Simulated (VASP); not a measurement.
```xyz
4
Lattice="2.0279 -3.5125 0.0000 2.0279 3.5125 0.0000 0.0000 0.0000 5.5735" Properties=species:S:1:pos:R:3 pbc="T T T"
Mn     0.0000     0.0000     2.7867
Mn     0.0000     0.0000     0.0000
Sb     2.0279     1.1708     1.3934
Sb     2.0279    -1.1708     4.1801
```
Starting moments (μB, in the order of the record's atoms Mn Mn Sb Sb): 3.0 3.0 -0.1 -0.1.

The numbers are results of PW91 GGA, VASP's PBE PAW potentials (set 64) (plane waves; VASP 6.6.1), not measurements. Numerical set-up: 520 eV cut-off, Gaussian smearing of 0.050 eV, potentials Mn_pv Sb.

Give the spin-up energies of bands 11 to 24 at the high-symmetry points, in eV from the Fermi level.

| band | Γ | M | K | A | L | H |
|---|---|---|---|---|---|---|
| 11 | -3.98 | -3.70 | -4.43 | -3.29 | -3.28 | -4.55 |
| 12 | -3.16 | -3.24 | -3.34 | -3.29 | -3.28 | -4.55 |
| 13 | -2.77 | -3.17 | -3.34 | -3.05 | -2.96 | -3.00 |
| 14 | -2.77 | -3.05 | -2.63 | -3.05 | -2.96 | -3.00 |
| 15 | -2.41 | -2.42 | -2.19 | -2.31 | -2.18 | -2.30 |
| 16 | -2.41 | -2.33 | -2.19 | -2.31 | -2.18 | -2.30 |
| 17 | -1.50 | -2.21 | -2.09 | -2.31 | -2.08 | -2.05 |
| 18 | -1.50 | -2.08 | -1.60 | -2.31 | -2.08 | -2.05 |
| 19 | 0.01 | -1.66 | -1.60 | -0.26 | -1.93 | -1.45 |
| 20 | 0.55 | -1.56 | -1.55 | -0.26 | -1.93 | -1.45 |
| 21 | 0.55 | -1.51 | -0.57 | 2.02 | 0.32 | -1.42 |
| 22 | 2.61 | -0.38 | -0.57 | 2.02 | 0.32 | -1.42 |
| 23 | 2.61 | 1.17 | 0.53 | 2.02 | 1.57 | 3.48 |
| 24 | 2.92 | 3.56 | 0.53 | 2.02 | 1.57 | 3.48 |

Give the spin-down energies of bands 11 to 24 at the high-symmetry points, in eV from the Fermi level.

```
band      Γ      M      K      A      L      H
----  -----  -----  -----  -----  -----  -----
11    -2.77  -2.94  -3.69  -1.88  -2.24  -4.23
12    -1.22  -2.61  -2.53  -1.88  -2.24  -4.23
13    -0.38  -2.31  -2.53  -1.88  -1.71  -1.42
14    -0.38  -2.30  -1.95  -1.88  -1.71  -1.42
15     0.03  -1.39  -0.50   0.21   0.09   0.21
16     0.03   0.20   0.35   0.21   0.09   0.21
17     0.68   0.37   0.35   0.21   0.56   0.38
18     0.68   0.53   0.51   0.21   0.56   0.38
19     1.26   0.72   1.14   0.86   0.59   0.93
20     1.26   1.14   1.14   0.86   0.59   0.93
21     2.56   1.31   1.37   3.15   1.85   1.17
22     2.86   1.80   1.37   3.15   1.85   1.17
23     3.22   3.13   2.26   3.15   2.96   4.39
24     4.03   4.62   2.26   3.15   2.96   4.39
```

It has no gap at this level: it comes out as a metal or semimetal.

The compound is MnSb in the NiAs type structure. It was relaxed first, which changed the volume by -7 %.
